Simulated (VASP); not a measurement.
The input asks for HSE06 screened hybrid (exact exchange on a k-mesh reduced by 3x3x1) with D3 dispersion (Becke-Johnson damping), VASP's PBE PAW potentials (set 64) (plane waves; VASP). VASP refuses it, so there are no computed results.

Input for VASP

### KPOINTS
```
Automatic mesh
0
Gamma
12 12 1
0 0 0
```

### INCAR
```
# general
SYSTEM    =  SnS2, 2 layers
PREC      =  Normal
ENCUT     =  400
LREAL     =  F
LASPH     =  T
ISYM      =  3
SYMPREC   =  1E-4

# electronic loop
EDIFF     =  1E-5
NELM      =  50
NELMIN    =  4
ALGO      =  Normal
LMAXMIX   =  4

# smearing
ISMEAR    =  0
SIGMA     =  0.05

# functional
GGA       =  PE
IVDW      =  12
LHFCALC   =  T
AEXX      =  0.25
HFSCREEN  =  0.2
PRECFOCK  =  Fast

# ions
ISIF      =  0

# output
LWAVE     =  F
LCHARG    =  F
LVHAR     =  T

# other
NKREDX    =  3
NKREDY    =  3
```

POSCAR:
```
SnS2, 2 layers
1
    3.6636185671    -0.0000000000    -0.0000000000
   -1.8318092835     3.1727870386     0.0000000000
   -0.0000000000     0.0000000000    24.6655962114
S Sn
4 2
Direct
  0.6666670000   0.3333330000   0.3212602897
  0.3333330000   0.6666670000   0.4414296199
  0.6666670000   0.3333330000   0.5585703801
  0.3333330000   0.6666670000   0.6787397103
  1.0000000000   0.0000000000   0.3813915235
  0.0000000000   0.0000000000   0.6186084765
```

POTCAR, in this order: S Sn (PBE.64 set). Program: vasp_std. Read from the step before: WAVECAR.

The resulting files:

### stdout
```
 POSCAR found type information on POSCAR S Sn
 POSCAR found :  2 types and       6 ions
 Reading from existing POTCAR
 Reading from existing POTCAR

 -----------------------------------------------------------------------------
|                                                                             |
|     EEEEEEE  RRRRRR   RRRRRR   OOOOOOO  RRRRRR      ###     ###     ###     |
|     E        R     R  R     R  O     O  R     R     ###     ###     ###     |
|     E        R     R  R     R  O     O  R     R     ###     ###     ###     |
|     EEEEE    RRRRRR   RRRRRR   O     O  RRRRRR       #       #       #      |
|     E        R   R    R   R    O     O  R   R                               |
|     E        R    R   R    R   O     O  R    R      ###     ###     ###     |
|     EEEEEEE  R     R  R     R  OOOOOOO  R     R     ###     ###     ###     |
|                                                                             |
|     Unsupported xc functional, please specify VDW_S6, VDW_S8, VDW_A1        |
|     and VDW_A2 in the INCAR file.                                           |
|                                                                             |
|       ---->  I REFUSE TO CONTINUE WITH THIS SICK JOB ... BYE!!! <----       |
|                                                                             |
 -----------------------------------------------------------------------------
```

VASP stops with an error: Unsupported xc functional, please specify VDW_S6, VDW_S8, VDW_A1 and VDW_A2 in the INCAR file. ----> I REFUSE TO CONTINUE WITH THIS SICK JOB ... BYE!!! <----

The input also asks for exact exchange on a reduced mesh (NKREDX, NKREDY), which isn't what stops the run.

The cell is a sheet with vacuum, built from SnS2 (1T layered).
